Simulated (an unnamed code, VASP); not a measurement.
## HfAs2S2 (1T-HfS2 under arsenene, AB): VASP beside the unnamed code

Aim: how closely do two programs agree when they are given the same cell, functional and k mesh? Of the first pair: The structure shown is the start of the unnamed-code relaxation below; VASP solves that cell, so the two are compared at the walk's first step.

Calculated with the unnamed code; plane waves, with VASP 6.6.1 beside it; PBE with D3(BJ).

## (1) The starting structure

The cell holds 5 atoms: 2 S, 1 Hf and 2 As. Cell: a = 3.625 Å, b = 3.625 Å, c = 39.024 Å, α = 90.0°, β = 90.0°, γ = 120.0°. Vacuum lies along c. The height across the vacuum is the one that the program set for its solve, not the one typed.

## (2) the unnamed code: relaxation, PBE with D3(BJ)

The unnamed code runs on its default PAW (the set named soft_2) files.

The two programs are compared at the cell with which this relaxation starts, whose forces are those of its first step.

Contents of input.yaml:

```yaml
crystal:
  lattice:
    - [3.625, 0.0, 0.0]
    - [-1.8125, 3.1393420887, 0.0]
    - [0.0, 0.0, 21.6121591907]
  atoms:
    - { symbol: S, position: [0.6666666667, 0.3333333333, 0.3238917472] }
    - { symbol: Hf, position: [0.0, 0.0, 0.3982054509] }
    - { symbol: S, position: [0.3333333333, 0.6666666667, 0.4725191546] }
    - { symbol: As, position: [0.0, 0.0, 0.6113299034] }
    - { symbol: As, position: [0.6666666667, 0.3333333333, 0.6761082528] }
  periodic: [true, true, false]
kpoints:
  mp_grid: { grid: [9, 9, 1] }
hamiltonian:
  xc: pbe
  dispersion: d3bj
scf:
  occupations: { method: fermi_dirac, width: 0.05 }
relax:
  f_tol: 0.01
  max_steps: 90
  cell: {}
```

Run with:

```sh
$ dft run input.yaml --threads 4 --pin off --max-ram 8192MiB --backend cpu --events-out ev --progress --plain --runs-dir out
```

Numbers of over 12 decimals in the logs are rounded to 6 here.

Output:

```text
Warning: crystal.periodic: the lattice vector that does not repeat stood 0.000° off the slab's normal, 21.612 Å along it as the deck builds it. The run solves the slab on a vector along the normal, 39.024 Å long, with every atom where it was (on the deck's vector they left 14.00 Å outside them, and the widest stretch free of ions among them is 3.00 Å). A fractional position that the run reports is one of the run's ce [...]
crystal.periodic: the lattice vector that does not repeat stood 0.000° off the slab's normal, 21.612 Å along it as the deck builds it. The run solves the slab on a vector along the normal, 39.024 Å long, with every atom where it was (on the deck's vector they left 14.00 Å outside them, and the widest stretch free of ions among them is 3.00 Å). A fractional position that the run reports is one of the run's cell, which [...]
Engine: dft, x86_64-unknown-linux-gnu
Pseudopotentials: kind: paw
Pseudopotential: S, paw, valence charge 6, recommended cutoff 420 eV (normal), S.paw
Pseudopotential: Hf, paw, valence charge 26, recommended cutoff 420 eV (normal), Hf.paw
Pseudopotential: As, paw, valence charge 15, recommended cutoff 420 eV (normal), As.paw
Functional definition: PBE
  parameter kappa = 0.804
  parameter beta = 0.066725
  exchange = pbe_x(kappa = kappa, mu = beta*pi^2/3)
  correlation = pbe_c(beta = beta)
Crystal: 5 atoms, lattice volume = 444.101 Å³
Basis set: ecut = 420 eV, 8567 PW (Γ), exchange–correlation on 50×50×540 points (8 copies of the dense FFT grid, shifted against one another)
Bands: 41, of which v1, the nominal top of the filled ones, is band 34 counted from 1 (33 counted from 0)
Symmetry: 6 space group operations
Space group: P3m1 (ITA 156), of the structure as read, at distance tolerance 7.6e-5 Å
k-points: 12 of 81 (time reversal used)
Non-local potential: S, projectors of the file, l = 0: 2, l = 1: 2, l = 2: 2
Non-local potential: Hf, projectors of the file, l = 0: 3, l = 1: 2, l = 2: 2, l = 3: 3
Non-local potential: As, projectors of the file, l = 0: 2, l = 1: 2, l = 2: 3, l = 3: 1
PAW form: soft (Blöchl's): semilocal exchange-correlation on the pseudo side does not see the compensation charge
PAW one-centre angular grid: S, 110 points (default); XC on 64 Gauss nodes
PAW one-centre angular grid: Hf, 590 points (default); XC on 64 Gauss nodes
PAW one-centre angular grid: As, 590 points (default); XC on 64 Gauss nodes
Initial density: superposition of atomic densities (neutral atoms: chi_scale 0, normalization atom), corrected by the library's trained network
Initial wavefunctions: pseudopotential atomic-orbital guess
Functional: x = pbe(κ = 0.804, μ = 0.219515), c = pbe(β = 0.066725)
[...]
SCF iter   6: F=—  HF=-27243.792910 eV  |F-HF|=—  |Δ(HF+E_count)|=   9.86e-8  Δρ=1.18e-5  dr2=9.57e-7  ethr=1.12e-8  ⟨swp⟩=3.2  Hψ=962  notcnv=0
SCF iter   7: F=-27243.792910 eV  HF=-27243.792910 eV  |F-HF|=7.19e-8  |Δ(HF+E_count)|=   2.07e-7  Δρ=5.60e-6  dr2=1.26e-7  ethr=7.35e-10  ⟨swp⟩=6.3  Hψ=2249  notcnv=0
SCF 5 converged in 7 iterations: F = -27243.792910 eV  dr2 = 1.26e-7
relax step   5: F+E_penalty+E_count = -27243.79290986 eV  Δ(F+E_penalty+E_count) = -8.689e-4 eV  max|allowed force component| = 2.285e-1 eV/Å  Δτ_max = 0.0403 Å  P = -0.295 N/m  Ω = 437.526 Å³  energy of the carried Pulay correction = +2.152e-4 eV  fix = [c, alpha, beta]  reactions: c -0.000 N/m  (7 SCF iters, dr2 threshold 5.00e-7 eV, accepted)
[...]
relax step   6: F+E_penalty+E_count = -27243.79578081 eV  Δ(F+E_penalty+E_count) = -2.871e-3 eV  max|allowed force component| = 2.486e-2 eV/Å  Δτ_max = 0.0427 Å  P = -0.118 N/m  Ω = 437.823 Å³  energy of the carried Pulay correction = +2.054e-4 eV  fix = [c, alpha, beta]  reactions: c -0.000 N/m  (7 SCF iters, dr2 threshold 5.00e-7 eV, accepted)
[...]
relax step   7: F+E_penalty+E_count = -27243.79590842 eV  Δ(F+E_penalty+E_count) = -1.276e-4 eV  max|allowed force component| = 1.683e-3 eV/Å  Δτ_max = 0.0071 Å  P = -0.013 N/m  Ω = 437.342 Å³  energy of the carried Pulay correction = +2.213e-4 eV  fix = [c, alpha, beta]  reactions: c -0.000 N/m  (7 SCF iters, dr2 threshold 3.86e-8 eV, accepted)
[...]
relax step   8: F+E_penalty+E_count = -27243.79567992 eV  Δ(F+E_penalty+E_count) = +2.285e-4 eV  max|allowed force component| = 1.676e-3 eV/Å  Δτ_max = 0.0000 Å  P = -0.012 N/m  Ω = 437.342 Å³  fix = [c, alpha, beta]  reactions: c -0.000 N/m  stress off target by 1.20e-2 N/m on what of the cell is left free  SCF on the basis re-selected at this cell (its energy is not comparable with the rows above)  (7 SCF iters)
basis re-selected at this cell: Δ(F+E_penalty+E_count) = +2.285e-4 eV, ΔP = +0.001 N/m vs the last step (what re-selecting the basis moved, of the pressure what is left beyond the Pulay correction that the steps carried, after the strain that the cell walked since its last selection, with what the two solves' SCF thresholds leave and, on support functions, any second-order correction that the steps lacked; it is no m [...]
SCF converged after 7 iterations
Free energy (F): -27243.795680 eV
Harris-Foulkes:  -27243.795680 eV  (|F-HF|=5.09e-11)
Internal energy: -27243.792065 eV  (E = F + TS)
E sigma→0 (E₀):  -27243.793873 eV
Entropy (-TS):   -0.003615 eV (-0.723 meV/atom)
Fermi energy:    -5.296895 eV
--- Per-component energies (eV) ---
  E_band       = -1703.438887
  E_kinetic    = 839.286429
  E_local      = -258167.404825  (includes V_loc(G=0)·N_el)
  E_nonlocal   = -2528.270331
  E_hartree    = 128435.227309
  E_xc         = -652.168667
  E_vxc        = -598.573709  (∫ρ·V_xc dr)
  E_paw        = -11796.603590  (= ΣΔE_a)
  E_vpaw       = 1881.068560  (= ΣTr[D̂ρ^β])
  E_aug_tail   = 0.000016  (compensation charges beyond the density's cutoff)
  E_ewald      = 116627.528430
  E_disp       = -1.386836  (pairwise vdW)
  E_smearing   = -0.003615  (= −TS)
  E_closure    = 0.000000  (closes the sum)
  Σ components = -27243.795680   (vs F -27243.795680, Δ=0.00e0)
--- Forces (eV/Å), atoms counted from 1 ---
  atom   1  S      0.00000000     0.00000000    -0.00006019
  atom   2  Hf    -0.00000000     0.00000000     0.00136545
  atom   3  S      0.00000000    -0.00000000     0.00033011
  atom   4  As     0.00000000     0.00000000     0.00004032
  atom   5  As     0.00000000    -0.00000000    -0.00167571
  max |Σ_I F_I| component: 1.83e-8 eV/Å
--- 2D stress c σ (N/m, compression-positive) ---
       -0.012014       0.000000      -0.000000
        0.000000      -0.012014      -0.000000
       -0.000000      -0.000000      -0.000000
  P = ½ c Tr σ = -0.0120 N/m
--- Relaxed structure (7 steps of the walk, 7 accepted, 1 SCFs on fresh bases) ---
  F+E_penalty+E_count = -27243.79567992 eV   max|allowed force component| = 1.676e-3 eV/Å   (the final SCF, on the basis selected at the relaxed cell)
  cell:  # Å, volume = 437.3421 Å³
    - [3.597309, 0.0, 0]
    - [-1.798654, 3.115361, 0]
    - [0, 0, 39.024318]
  atoms:
    - { symbol: S, position: [0.666667, 0.333333, 0.183985] }
    - { symbol: Hf, position: [-3.0577317528970286e-17, -7.401486830726674e-18, 0.221436] }
    - { symbol: S, position: [0.333333, 0.666667, 0.259060] }
    - { symbol: As, position: [-3.3634814951898676e-17, -7.401486830726668e-18, 0.337252] }
    - { symbol: As, position: [0.666667, 0.333333, 0.372860] }
```

Run time: 34 s. Hardware: 4 threads of Intel Xeon Platinum 8488C (Sapphire Rapids), shared host; peak memory 0.93 GiB.

## (3) VASP: single point, PBE with D3(BJ), start cell, pair 1

The same cell, functional, mesh and smearing now go to VASP, with its own data sets.

Lines of VASP's logs that name or quote its potential files are left out.

Contents of INCAR:

```
SYSTEM = HfAs2S2
PREC = Accurate
ENCUT = 400
EDIFF = 1E-06
NELM = 120
ISMEAR = -1
SIGMA = 0.05
LREAL = .FALSE.
ALGO = Normal
GGA = PE
IVDW = 12
NBANDS = 22
LASPH = .TRUE.
LORBIT = 11
LWAVE = .FALSE.
LCHARG = .FALSE.
ISIF = 2
LDIPOL = .TRUE.
IDIPOL = 3
DIPOL = 0.5 0.5 0.275
LVHAR = .TRUE.
GGA_COMPAT = .FALSE.
EFERMI = MIDGAP
NELMDL = -8
KPAR = 2
```

Contents of POSCAR:

```
HfAs2S2
1.0
    3.6250000000      0.0000000000      0.0000000000
   -1.8125000000      3.1393420000      0.0000000000
    0.0000000000      0.0000000000     39.0243180000
S Hf As
2 1 2
Direct
    0.6666666667      0.3333333333      0.1793753321
    0.3333333333      0.6666666667      0.2616870588
    0.0000000000      0.0000000000      0.2205312083
    0.0000000000      0.0000000000      0.3385622011
    0.6666666667      0.3333333333      0.3744372676
```

Contents of KPOINTS:

```
Automatic mesh
0
Gamma
9 9 1
0 0 0
```

Potentials, in the order of the species: S, Hf_pv and As (PBE family, release 64).

Run with:

```sh
$ mpirun -np 2 vasp_std
```

Output:

```text
[banner, memory and clock lines left out]
running    2 mpi-ranks, on    1 nodes
 distrk:  each k-point on    1 cores,    2 groups
 distr:  one band on    1 cores,    1 groups

 POSCAR found type information on POSCAR S HfAs
 POSCAR found :  3 types and       5 ions
 LDA part: xc-table for (Slater+PW92), standard interpolation
 POSCAR, INCAR and KPOINTS ok, starting setup
 FFT: planning ... GRIDC
 FFT: planning ... GRID_SOFT
 FFT: planning ... GRID
 WAVECAR not read
 entering main loop
       N       E                     dE             d eps       ncg     rms          rms(c)
DAV:   1     0.170614482391E+03    0.17061E+03   -0.10956E+04   664   0.850E+02
DAV:   2    -0.101305288081E+02   -0.18075E+03   -0.17371E+03   792   0.178E+02
DAV:   3    -0.332698697535E+02   -0.23139E+02   -0.22911E+02   648   0.647E+01
DAV:   4    -0.339553032380E+02   -0.68543E+00   -0.68074E+00   668   0.137E+01
DAV:   5    -0.339835939416E+02   -0.28291E-01   -0.28270E-01   736   0.259E+00
DAV:   6    -0.339843512863E+02   -0.75734E-03   -0.75724E-03   692   0.465E-01
DAV:   7    -0.339843940979E+02   -0.42812E-04   -0.42811E-04   814   0.902E-02
DAV:   8    -0.339843944452E+02   -0.34733E-06   -0.34686E-06   594   0.774E-03    0.416E+01
DAV:   9    -0.320706711096E+02    0.19137E+01   -0.63453E+00   636   0.956E+00    0.321E+01
DAV:  10    -0.322626977248E+02   -0.19203E+00   -0.36589E+00   684   0.112E+01    0.864E+00
DAV:  11    -0.319612390397E+02    0.30146E+00   -0.71698E-01   660   0.701E+00    0.190E+00
DAV:  12    -0.319491169977E+02    0.12122E-01   -0.22151E-01   672   0.271E+00    0.111E+00
DAV:  13    -0.319470806927E+02    0.20363E-02   -0.58478E-02   594   0.149E+00    0.638E-01
DAV:  14    -0.319506493161E+02   -0.35686E-02   -0.17866E-02   696   0.108E+00    0.763E-01
DAV:  15    -0.319470744271E+02    0.35749E-02   -0.59735E-03   692   0.817E-01    0.251E-01
DAV:  16    -0.319465809288E+02    0.49350E-03   -0.15996E-03   658   0.402E-01    0.176E-01
DAV:  17    -0.319466690869E+02   -0.88158E-04   -0.88073E-04   660   0.148E-01    0.627E-02
DAV:  18    -0.319465980071E+02    0.71080E-04   -0.15202E-04   728   0.966E-02    0.851E-02
DAV:  19    -0.319466108899E+02   -0.12883E-04   -0.35898E-05   696   0.512E-02    0.210E-02
DAV:  20    -0.319466700452E+02   -0.59155E-04   -0.26418E-05   630   0.314E-02    0.422E-02
DAV:  21    -0.319466709917E+02   -0.94654E-06   -0.50593E-06   664   0.226E-02
   1 F= -.33285845E+02 E0= -.33282475E+02  d E =-.674057E-02
```

From OUTCAR (step 3):

```text
ion  position               nearest neighbor table
   1  0.667  0.333  0.179-   3 2.64   3 2.64   3 2.64
   2  0.333  0.667  0.262-   3 2.64   3 2.64   3 2.64
   3  0.000  0.000  0.221-   2 2.64   2 2.64   2 2.64   1 2.64   1 2.64   1 2.64
   4  0.000  0.000  0.339-   5 2.52   5 2.52   5 2.52
   5  0.667  0.333  0.374-   4 2.52   4 2.52   4 2.52

  LATTYP: Found a hexagonal cell.
 ALAT       =     3.6250000000
 C/A-ratio  =    10.7653291034

 Subroutine GETGRP returns: Found  6 space group operations
 (whereof  6 operations were pure point group operations)

The static configuration has the point symmetry C_3v.

 Found     12 irreducible k-points:

   k-points           NKPTS =     12   k-points in BZ     NKDIM =     12   number of bands    NBANDS=     22

   dimension x,y,z NGX =    24 NGY =   24 NGZ =  256
   dimension x,y,z NGXF=    48 NGYF=   48 NGZF=  512

   ENCUT  =  400.0 eV  29.40 Ry    5.42 a.u.   5.91  5.91 63.64*2*pi/ulx,y,z

   NELECT =      32.0000    total number of electrons

 k-points in reciprocal lattice and weights: Automatic mesh
   0.00000000  0.00000000  0.00000000       0.012
   0.11111111  0.00000000  0.00000000       0.074
   0.22222222  0.00000000  0.00000000       0.074
   0.33333333  0.00000000  0.00000000       0.074
   0.44444444  0.00000000  0.00000000       0.074
   0.11111111  0.11111111  0.00000000       0.074
   0.22222222  0.11111111  0.00000000       0.148
   0.33333333  0.11111111  0.00000000       0.148
   0.44444444  0.11111111  0.00000000       0.074
   0.22222222  0.22222222  0.00000000       0.074
   0.33333333  0.22222222  0.00000000       0.148
   0.33333333  0.33333333  0.00000000       0.025

 dipolmoment           0.000000      0.000000     -0.014864 electrons x Angstroem

 average (electrostatic) potential at core
       1 -94.2674       2 -94.3452       3 -46.6878       4 -57.3513       5 -57.3242

 E-fermi :  -3.0468

 k-point     1 :       0.0000    0.0000    0.0000
  band No.  band energies     occupation
    ...
     12      -3.7835      2.00000
     13      -3.7835      2.00000
     14      -3.2492      1.96566
     15      -3.1188      1.61705
     16      -3.1188      1.61705
     17      -1.7664      0.00000
     18      -1.7664      0.00000
     19      -1.6147      0.00000
     20      -1.0267      0.00000
     21       0.3357      0.00000
    ...

 k-point     2 :       0.1111    0.0000    0.0000
  band No.  band energies     occupation
    ...
     12      -4.6015      2.00000
     13      -4.3581      2.00000
     14      -4.0680      2.00000
     15      -3.4517      1.99939
     16      -3.2070      1.92198
     17      -1.8829      0.00000
     18      -1.4262      0.00000
     19      -1.2583      0.00000
     20      -0.4656      0.00000
     21       0.3973      0.00000
    ...

 k-point     3 :       0.2222    0.0000    0.0000
  band No.  band energies     occupation
    ...
     12      -5.7480      2.00000
     13      -4.6904      2.00000
     14      -4.4986      2.00000
     15      -4.0806      2.00000
     16      -3.3222      1.99193
     17      -2.3042      0.00000
     18      -1.2353      0.00000
     19      -0.8213      0.00000
     20      -0.6261      0.00000
     21       0.7151      0.00000
    ...

 Edisp (eV)   -1.33917

  Total      -3.49185    -3.49185    -5.81533     0.00000     0.00000     0.00000
  in kB     -12.59750   -12.59749   -20.97986     0.00000     0.00000     0.00000
  external pressure =      -15.39 kB  Pullay stress =        0.00 kB

  energy-cutoff  :      400.00
  volume of cell :      444.10
      direct lattice vectors                 reciprocal lattice vectors
     3.625000000  0.000000000  0.000000000     0.275862069  0.159269044  0.000000000
    -1.812500000  3.139342000  0.000000000     0.000000000  0.318538089  0.000000000
     0.000000000  0.000000000 39.024318000     0.000000000  0.000000000  0.025625047

 POSITION                                       TOTAL-FORCE (eV/Angst)
 -----------------------------------------------------------------------------------
      1.81250      1.04645      7.00000         0.000000      0.000000      1.785925
     -0.00000      2.09289     10.21216         0.000000     -0.000000     -1.671206
      0.00000      0.00000      8.60608        -0.000000     -0.000000     -0.101850
      0.00000      0.00000     13.21216        -0.000000     -0.000000      0.123369
      1.81250      1.04645     14.61216        -0.000000     -0.000000     -0.136239
 -----------------------------------------------------------------------------------
    total drift:                               -0.000000      0.000000     -0.002932

  FREE ENERGIE OF THE ION-ELECTRON SYSTEM (eV)
  ---------------------------------------------------
  free  energy   TOTEN  =       -33.2858452376 eV

  energy  without entropy=      -33.2791046722  energy(sigma->0) =      -33.28247495

 vacuum level on the upper side and lower side of the slab         2.296         2.530

 total charge
# of ion       s       p       d       tot
------------------------------------------
    1        1.348   2.361   0.000   3.709
    2        1.349   2.364   0.000   3.713
    3        0.294   6.444   1.333   8.071
    4        1.302   1.355   0.041   2.698
    5        1.295   1.365   0.040   2.700
--------------------------------------------------
tot          5.588  13.889   1.414  20.891

[... 3 further parts left out ...]
```

Harder data sets than Hf_pv exist (the GW ones), and pressures, volumes and forces can shift noticeably with them.

[end of part 1 of 2]

[Lines on the potential files, build, host, timing and source positions are cut from VASP's logs without a mark.]

[Logs are printed without paths, hosts, clocks, repeated set-up lines and the standing remarks that a program may print on its own settings, such as how far it seeks lower states.]

[Hosts, paths, dates, database ids (printed as entryN), source tags and the programs' standing remarks are cut or masked in the printed files.]

[VASP runs that did not converge can be left out without a line of their own.]
